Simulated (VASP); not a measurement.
# Rb2BrCl (R-3m) in VASP: G0W0 quasiparticle levels with PBE

Aim: the G0W0 quasiparticle levels of Rb2BrCl with PBE.

Everything below comes from runs of VASP 6.6.1. Logs are shortened: lines on timing, memory, paths and dates and some standing lists are left out, and cuts for length are marked.

## (1) The cell of the first run

The structure is trigonal, space group R-3m (No. 166). Conventional cell: a = 4.781 Å, b = 4.781 Å, c = 23.462 Å, α = 90.00°, β = 90.00°, γ = 120.00°. Within 4.4 Å of Cl (site symmetry -3m) lie 6 Rb at 3.33 Å. Br (site symmetry -3m) has 6 Rb at 3.44 Å within 4.5 Å. Rb (site symmetry 3m) has 3 Cl at 3.33 Å and 3 Br at 3.44 Å within 4.4 Å.

## (2) G0W0 quasiparticle levels, PBE

Contents of POSCAR:

```
Rb2BrCl
1.0
    2.3904422400      1.3801224708      7.8205418499
   -2.3904422400      1.3801224708      7.8205418499
    0.0000000000     -2.7602449415      7.8205418499
Cl Br Rb
1 1 2
Direct
    1.0000000000      0.0000000000      0.0000000000
    0.5000000000      0.5000000000      0.5000000000
    0.2539867098      0.2539867098      0.2539867098
    0.7460132902      0.7460132902      0.7460132902
```

Contents of INCAR.step1:

```
PREC = Accurate
ENCUT = 500
EDIFF = 1E-8
ISMEAR = 0
SIGMA = 0.01
LREAL = False
LASPH = True
NELM = 60
ALGO = Normal
LWAVE = True
LCHARG = False
GGA = PE
```

Contents of INCAR.step2:

```
PREC = Accurate
ENCUT = 500
EDIFF = 1E-8
ISMEAR = 0
SIGMA = 0.01
LREAL = False
LASPH = True
NELM = 1
ALGO = Exact
LWAVE = True
LCHARG = False
GGA = PE
NBANDS = 267
LOPTICS = True
ISTART = 1
```

Contents of INCAR.step3:

```
PREC = Accurate
ENCUT = 500
EDIFF = 1E-8
ISMEAR = 0
SIGMA = 0.01
LREAL = False
LASPH = True
ALGO = EVGW0
LWAVE = False
LCHARG = False
GGA = PE
NELMGW = 1
NBANDS = 267
ENCUTGW = 80.0
NOMEGA = 96
PRECFOCK = Fast
ISTART = 1
NBANDSGW = 24
OMEGAMAX = 20
```

Contents of KPOINTS:

```
Automatic mesh
0
Gamma
  4 4 4
```

Potentials or basis: VASP PAW PBE potentials, release 64 (Cl_GW, Br_GW, Rb_sv_GW).

Launch:

```console
> cat potpaw_PBE.64/Cl_GW/POTCAR potpaw_PBE.64/Br_GW/POTCAR potpaw_PBE.64/Rb_sv_GW/POTCAR > POTCAR
> cp INCAR.step1 INCAR
> mpirun -np 1 vasp_std > vasp.out
> cp INCAR.step2 INCAR
> mpirun -np 1 vasp_std > vasp.out
> cp INCAR.step3 INCAR
> mpirun -np 1 vasp_std > vasp.out
```

OUTCAR:

```text
PREC = Accurate
   ENCUT = 500
   EDIFF = 1E-8
   ISMEAR = 0
   LREAL = False
   LASPH = True
   GGA = PE
   NELMGW = 1
   ENCUTGW = 80.0
   PRECFOCK = Fast
   ISTART = 1

 ion  position               nearest neighbor table
   1  0.000  0.000  0.000-
   2  0.500  0.500  0.500-
   3  0.254  0.254  0.254-
   4  0.746  0.746  0.746-

  LATTYP: Found a trigonal (rhomboedric) cell.
 ALAT       =     8.2933604144
 COS(alpha) =     0.8338404048

  Lattice vectors:

 A1 = (   2.3904422400,   1.3801224708,   7.8205418499)
 A2 = (  -2.3904422400,   1.3801224708,   7.8205418499)
 A3 = (   0.0000000000,  -2.7602449415,   7.8205418499)

Analysis of symmetry for initial positions (statically):
=====================================================================
 Subroutine PRICEL returns:
 Original cell was already a primitive cell.

 Routine SETGRP: Setting up the symmetry group for a
 trigonal (rhombohedral) supercell.

 Subroutine GETGRP returns: Found 12 space group operations
 (whereof 12 operations were pure point group operations)
 out of a pool of 12 trial point group operations.

The static configuration has the point symmetry D_3d.

Analysis of symmetry for dynamics (positions and initial velocities):
=====================================================================
 Subroutine PRICEL returns:
 Original cell was already a primitive cell.

 Routine SETGRP: Setting up the symmetry group for a
 trigonal (rhombohedral) supercell.

 Subroutine GETGRP returns: Found 12 space group operations
 (whereof 12 operations were pure point group operations)
 out of a pool of 12 trial point group operations.

The dynamic configuration has the point symmetry D_3d.

 Subroutine INISYM returns: Found 12 space group operations
 (whereof 12 operations are pure point group operations),
 and found     1 'primitive' translations

----------------------------------------------------------------------------------------

                                     Primitive cell

  volume of cell :     154.8046

  direct lattice vectors                    reciprocal lattice vectors
     2.390442240  1.380122471  7.820541850     0.209166317  0.120762230  0.042622793
    -2.390442240  1.380122471  7.820541850    -0.209166317  0.120762230  0.042622793
     0.000000000 -2.760244941  7.820541850     0.000000000 -0.241524459  0.042622793

  length of vectors
[... 46 lines left out ...]
  0.250000  0.250000 -0.000000      6.000000
  0.500000  0.250000  0.000000     12.000000
 -0.250000  0.250000  0.000000      6.000000
  0.500000  0.500000 -0.000000      3.000000
  0.250000  0.250000  0.250000      2.000000
  0.500000  0.250000  0.250000      6.000000
 -0.250000  0.250000  0.250000      6.000000
  0.500000  0.500000  0.250000      6.000000
 -0.250000  0.500000  0.250000      6.000000
  0.500000  0.500000  0.500000      1.000000
   k-points           NKPTS =     13   k-points in BZ     NKDIM =     64   number of bands    NBANDS=    267
   number of dos      NEDOS =    301   number of ions     NIONS =      4
   total plane-waves  NPLWV = 216000
   dimension x,y,z NGX =    60 NGY =   60 NGZ =   60
   dimension x,y,z NGXF=   120 NGYF=  120 NGZF=  120
   ions per type =               1   1   2
   NGX,Y,Z   is equivalent  to a cutoff of  12.03, 12.03, 12.03 a.u.
   NGXF,Y,Z  is equivalent  to a cutoff of  24.05, 24.05, 24.05 a.u.
 SYSTEM =  unknown system
   PREC   = accura    normal or accurate (medium, high low for compatibility)
   ISTART =      1    job   : 0-new  1-cont  2-samecut
   ICHARG =      0    charge: 1-file 2-atom 10-const
   ISPIN  =      1    spin polarized calculation?
   LNONCOLLINEAR =      F non collinear calculations
   LSORBIT =      F    spin-orbit coupling
   LASPH  =      T    aspherical Exc in radial PAW
   ENCUT  =  500.0 eV  36.75 Ry    6.06 a.u.  15.12 15.12 15.12*2*pi/ulx,y,z
   NELM   =     60;   NELMIN=  2; NELMDL=  0     # of ELM steps
   EDIFF  = 0.1E-07   stopping-criterion for ELM
   LREAL  =      F    real-space projection
   EDIFFG = 0.1E-06   stopping-criterion for IOM
   NSW    =      0    number of steps for IOM
   IBRION =     -1    ionic relax: 0-MD 1-quasi-New 2-CG
   NFREE  =      0    steps in history (QN), initial steepest desc. (CG)
   ISIF   =      0    stress and relaxation
   ISYM   =      3    0-nonsym 1-usesym 2-fastsym
   POTIM  = 0.5000    time-step for ionic-motion
   TEBEG  =    0.0;   TEEND  =   0.0 temperature during run
   PSTRESS=    0.0 pullay stress
   NELECT =      32.0000    total number of electrons
   NUPDOWN=      -1.0000    fix difference up-down
   EMIN   =  10.00;   EMAX   =-10.00  energy-range for DOS
   EFERMI =   0.00;   METHOD = LEGACY
   ISMEAR =     0;   SIGMA  =   0.01  broadening in eV -4-tet -1-fermi 0-gaus
   EFERMI_NEDOS =   21; number of points for ismear=-14 and -15
   IALGO  =     38    algorithm
   IMIX   =      4    mixing-type and parameters
     AMIX     =   0.40;   BMIX     =  1.00
     AMIX_MAG =   1.60;   BMIX_MAG =  1.00
  volume/ion in A,a.u.               =      38.70       261.17
  Fermi-wavevector in a.u.,A,eV,Ry     =   0.967974  1.829205 12.748289  0.936973
  Thomas-Fermi vector in A             =   2.097904
   LORBIT       =      0    0 simple, 1 ext, 2 COOP (PROOUT), +10 PAW based schemes
   GGA     = PE    functional components
   LHFCALC =     T    Hartree Fock is set to
   PRECFOCK=fast      Normal, Fast or Accurate (Low or Medium for compatibility)
   ENCUT4O =  -1.0   cutoff for four orbital integrals eV
   NKREDX  =     1    reduce k-point grid by
   NKREDY  =     1    reduce k-point grid by
   NKREDZ  =     1    reduce k-point grid by
   AEXX    =    1.0000 exact exchange contribution
   HFSCREEN=    0.0000 screening length (either q_TF or 0.3 A-1)
   HFSCREENC=   0.0000 screening length for correlation (either q_TF or 0.3 A-1)
   ENCUTFOCK=  -1.0 apply spherical cutoff to Coloumb kernel
   IVDW    =     0    specifies the selected vdW correction
   LEPSILON=     F    determine dielectric tensor
   LRPA    =     F    only Hartree local field effects (RPA)
   LRPAFORCE           =     F    calculate RPA forces
   ENCUTGW             =  80.0    cutoff for response function in eV
   ENCUTGWSOFT         =  64.0    soft cutoff for Coulomb kernel in GW response function in eV
   ENCUTLF             =  -1.0    cutoff for local field effects
   NELMGW              =     1    number of iterations in solving QP/BSE equation
   NELMHF              =     1    number of iterations in the inner HF iteration
   NKREDLFX            =     1    NKREDLFY  =   1   NKREDLFZ  =   1
 non-spin polarized calculation
 Gauss-broadening in eV      SIGMA  =   0.01
  energy-cutoff  :      500.00
  volume of cell :      154.80
 maximum number of plane-waves:      3937
  NGX = 32; NGY = 32; NGZ = 32
   NGX = 31   NGY = 31   NGZ = 31
 maximum number of plane-waves:       264
 NGX is ok and might be reduce to    28

 QP shifts <psi_nk| G(iteration)W_0 |psi_nk>: iteration 1
 for sc-GW calculations column KS-energies equals QP-energies in previous step
 and V_xc(KS)=  KS-energies - (<T + V_ion + V_H > + <T+V_H+V_ion>^1  + <V_x>^1)

 k-point   1 :       0.0000    0.0000    0.0000
  band No.  KS-energies  QP-energies   sigma(KS)   V_xc(KS)     V^pw_x(r,r')   Z            occupation Imag(sigma)

      1     -25.5283     -27.0799     -18.6492     -16.4801     -26.9184       0.7153       2.0000       0.8554
      2     -25.5167     -27.0690     -18.6634     -16.4990     -26.9309       0.7172       2.0000       0.8497
      3     -13.5308     -14.7584     -16.9040     -15.1882     -24.2943       0.7155       2.0000       1.0787
      4     -13.2524     -14.4938     -15.8200     -13.9770     -22.1677       0.6735       2.0000       1.0872
      5      -9.5975     -12.2135     -18.3218     -15.1313     -20.8426       0.8200       2.0000       0.0532
      6      -9.5975     -12.2135     -18.3218     -15.1313     -20.8426       0.8200       2.0000       0.0532
[... 352 lines left out ...]
     23       7.0925       8.2648      -6.2584      -7.6360      -3.2797       0.8510       0.0000      -0.0455
     24       7.0925       8.2648      -6.2584      -7.6360      -3.2797       0.8510       0.0000      -0.0455
```

OUTCAR.step2:

```text
PREC = Accurate
   ENCUT = 500
   EDIFF = 1E-8
   ISMEAR = 0
   LREAL = False
[... 953 lines left out ...]
     0.00000     2.68127     2.68127     2.68026     0.00000     0.00000     0.00000
     1.22105     2.71377     2.71377     2.71237     0.00000     0.00000     0.00000
     2.44210     2.82609     2.82609     2.82267     0.00000     0.00000     0.00000
     3.66316     3.09258     3.09258     3.07596     0.00000     0.00000     0.00000
     4.88421     3.44468     3.44468     3.56725     0.00000     0.00000     0.00000
     6.10526     3.81367     3.81367     2.91455     0.00000     0.00000     0.00000
[... 92 lines left out ...]
   119.66311     0.98043     0.98043     0.98044    -0.00000    -0.00000     0.00000
   120.88416     0.98084     0.98084     0.98085    -0.00000    -0.00000     0.00000
```

It took 62 min on 1 thread of Intel Xeon 6975P-C (Granite Rapids), shared host; peak memory 4.5 GiB.

Results:

| Quantity | Value |
| --- | --- |
| Quasiparticle gap | 6.83 eV |
| Least direct quasiparticle gap | 6.83 eV |
| Band gap of the starting levels on the mesh | 4.44 eV |
| Least direct gap of the starting levels on the mesh | 4.44 eV |

Caveat: the k points lie up to 0.39 Å⁻¹ apart; bands, screening cutoff and mesh are small and nothing is extrapolated, so the quasiparticle values aren't converged.
